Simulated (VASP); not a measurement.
Calculation: PBE GGA with D3 dispersion (Becke-Johnson damping), VASP's PBE PAW potentials (set 64) (plane waves; VASP).

Input for VASP

INCAR:
```
SYSTEM = CdI2 monolayer
PREC = Normal
ENCUT = 400
EDIFF = 1E-6
NELM = 100
ALGO = Normal
LREAL = .FALSE.
LASPH = .TRUE.
ISMEAR = 0
SIGMA = 0.05
GGA = PE
IVDW = 12
LMAXMIX = 4
LWAVE = .FALSE.
LCHARG = .FALSE.
NELMIN = 4
LVHAR = .TRUE.
LORBIT = 11
```

**POSCAR**
```
CdI2 monolayer
1
    4.2316470222    -0.0000000000     0.0000000000
   -2.1158235112     3.6647141140     0.0000000000
    0.0000000000     0.0000000000    19.5684547779
I Cd
2 1
Direct
  0.6666670000   0.3333330000   0.4107846026
  0.3333330000   0.6666670000   0.5892153974
  1.0000000000   1.0000000000   0.5000000000
```

**KPOINTS**
```
Automatic mesh
0
Gamma
12 12 1
0 0 0
```

POTCAR, in this order: I Cd (PBE.64 set). Program: vasp_std. Read from the step before: WAVECAR.

Problem. Estimate the energy per atom (σ→0), dispersion energy.

Solution. 
```json
{
 "energy per atom (σ→0)": "-2.090 eV/atom",
 "dispersion_energy": "-0.751 eV"
}
```

File OSZICAR:
```
       N       E                     dE             d eps       ncg     rms          rms(c)
DAV:   1    -0.551935715057E+01   -0.55194E+01   -0.71531E-03   747   0.120E+00    0.286E-02
DAV:   2    -0.551934256283E+01    0.14588E-04   -0.32892E-05   842   0.435E-02    0.429E-03
DAV:   3    -0.551933871233E+01    0.38505E-05   -0.70021E-06   789   0.152E-02    0.508E-03
DAV:   4    -0.551933686709E+01    0.18452E-05   -0.20326E-06   722   0.783E-03    0.181E-03
DAV:   5    -0.551933599216E+01    0.87493E-06   -0.47287E-07   722   0.370E-03
   1 F= -.62704919E+01 E0= -.62704919E+01  d E =-.611840E-11
```

The cell is a sheet with vacuum, built from CdI2 (1T layered).
